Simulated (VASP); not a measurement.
Calculation: PBEsol GGA, VASP's PBE PAW potentials (set 64) (plane waves; VASP 6.6.1).

A VASP calculation is set up with these files.

**INCAR**
```
# general
SYSTEM  = InBi
PREC    = Accurate
ENCUT   = 300   # plane-wave cut-off (eV)
LREAL   = .FALSE.
LASPH   = .TRUE.

# electronic loop
EDIFF   = 1E-6   # SCF stop (eV)
NELM    = 100   # most electronic steps
ALGO    = Normal
LMAXMIX = 4   # l cut-off of mixed one-centre charges

# smearing
ISMEAR  = 0   # Gaussian
SIGMA   = 0.272

# functional
GGA     = PS

# ions
ISIF    = 2

# output
LWAVE   = .FALSE.
LCHARG  = .FALSE.
```

POSCAR:
```
InBi
1
    4.8479620000     0.0000000000     0.0000000000
    0.0000000000     4.8479620000     0.0000000000
    0.0000000000     0.0000000000     5.1554350000
In Bi
2 2
Direct
  0.5000000000   0.5000000000   0.0000000000
  0.0000000000   0.0000000000   0.0000000000
  0.5000000000   0.0000000000   0.3600100000
  0.0000000000   0.5000000000   0.6399900000
```

File KPOINTS:
```
Automatic mesh
0
Gamma
5 5 5
0 0 0
```

POTCAR, in this order: In_d Bi_d (PBE.64 set). Program: vasp_std.

What VASP printed:

OUTCAR:
```
 ion  position               nearest neighbor table
   1  0.500  0.500  0.000-   3 3.05   4 3.05   3 3.05   4 3.05   2 3.43   2 3.43   2 3.43   2 3.43
  LATTYP: Found a simple tetragonal cell.
 ALAT       =     4.8479620000
 C/A-ratio  =     1.0634231456
 Subroutine PRICEL returns:
 Original cell was already a primitive cell.
 Subroutine GETGRP returns: Found 16 space group operations
The static configuration has the point symmetry D_2d.
 The point group associated with its full space group is D_4h.
The dynamic configuration has the point symmetry D_2d.
 Subroutine INISYM returns: Found 16 space group operations
 Subroutine IBZKPT returns following result:
 Found     18 irreducible k-points:

 Following reciprocal coordinates:
            Coordinates               Weight
  0.000000  0.000000  0.000000      1.000000
  0.200000  0.000000  0.000000      4.000000
  0.400000  0.000000  0.000000      4.000000
  0.200000  0.200000  0.000000      4.000000
  0.400000  0.200000  0.000000      8.000000
  0.400000  0.400000  0.000000      4.000000
  0.000000  0.000000  0.200000      2.000000
  0.200000  0.000000  0.200000      8.000000
  0.400000  0.000000  0.200000      8.000000
  0.200000  0.200000  0.200000      8.000000
  0.400000  0.200000  0.200000     16.000000
  0.400000  0.400000  0.200000      8.000000
  0.000000  0.000000  0.400000      2.000000
  0.200000  0.000000  0.400000      8.000000
  0.400000  0.000000  0.400000      8.000000
  0.200000  0.200000  0.400000      8.000000
  0.400000  0.200000  0.400000     16.000000
  0.400000  0.400000  0.400000      8.000000
   k-points           NKPTS =     18   k-points in BZ     NKDIM =     18   number of bands    NBANDS=     33
   number of dos      NEDOS =    301   number of ions     NIONS =      4
   total plane-waves  NPLWV =  23520
   dimension x,y,z NGX =    28 NGY =   28 NGZ =   30
   dimension x,y,z NGXF=    56 NGYF=   56 NGZF=   60
...
```

### OSZICAR
```
       N       E                     dE             d eps       ncg     rms          rms(c)
DAV:   1     0.509545252647E+03    0.50955E+03   -0.21353E+04  1188   0.154E+03
DAV:   2     0.347652961133E+02   -0.47478E+03   -0.47050E+03  1207   0.449E+02
DAV:   3    -0.130036835009E+02   -0.47769E+02   -0.47483E+02  1411   0.178E+02
DAV:   4    -0.146818281098E+02   -0.16781E+01   -0.16767E+01  1475   0.364E+01
DAV:   5    -0.147423041307E+02   -0.60476E-01   -0.60474E-01  1862   0.574E+00    0.365E+00
DAV:   6    -0.146534897922E+02    0.88814E-01   -0.16302E-01  1435   0.503E+00    0.188E+00
DAV:   7    -0.146312320465E+02    0.22258E-01   -0.77300E-02  1583   0.275E+00    0.384E-01
DAV:   8    -0.146303097013E+02    0.92235E-03   -0.82642E-03  1562   0.923E-01    0.125E-01
DAV:   9    -0.146302913097E+02    0.18392E-04   -0.44373E-04  1838   0.168E-01    0.340E-02
DAV:  10    -0.146302880825E+02    0.32273E-05   -0.28325E-05  1417   0.441E-02    0.120E-02
DAV:  11    -0.146302871149E+02    0.96761E-06   -0.34695E-06  1086   0.125E-02
   1 F= -.14630287E+02 E0= -.14612921E+02  d E =-.347320E-01
```

**OUTCAR**
```
------------------------ aborting loop because EDIFF is reached ----------------------------------------
  FORCE on cell =-STRESS in cart. coord.  units (eV):
  Direction    XX          YY          ZZ          XY          YZ          ZX
  --------------------------------------------------------------------------------------
  Total       -0.1320315     -0.1320315     -0.3748233      0.0000000     -0.0000000      0.0000000
  in kB       -1.7458403     -1.7458403     -4.9562524      0.0000000     -0.0000000      0.0000000
  external PRESSURE =      -2.8159776 kB  Pullay stress =       0.0000000 kB
  volume of cell :      121.17
      direct lattice vectors                 reciprocal lattice vectors
     4.847962000  0.000000000  0.000000000     0.206272244  0.000000000  0.000000000
     0.000000000  4.847962000  0.000000000     0.000000000  0.206272244  0.000000000
     0.000000000  0.000000000  5.155435000     0.000000000  0.000000000  0.193970053
 POSITION                                       TOTAL-FORCE (eV/Angst)
 -----------------------------------------------------------------------------------
      2.42398      2.42398      0.00000         0.000000      0.000000      0.000000
      0.00000      0.00000      0.00000         0.000000     -0.000000      0.000000
      2.42398      0.00000      1.85601         0.000000      0.000000      0.420254
      0.00000      2.42398      3.29943        -0.000000     -0.000000     -0.420254
 -----------------------------------------------------------------------------------
    total drift:                                0.000000      0.000000     -0.000000
  FREE ENERGIE OF THE ION-ELECTRON SYSTEM (eV)
  ---------------------------------------------------
  free  energy   TOTEN  =       -14.6302871149 eV

  energy  without entropy=      -14.5955551217  energy(sigma->0) =      -14.61292112
```
(Selected blocks of OUTCAR.)

At this cut-off the stress carries a Pulay error, which pulls relaxed volumes low.

The structure comes from a computed database's InBi entry (P4/nmm); how it stands against other phases isn't given here. The cell was not relaxed at this level.
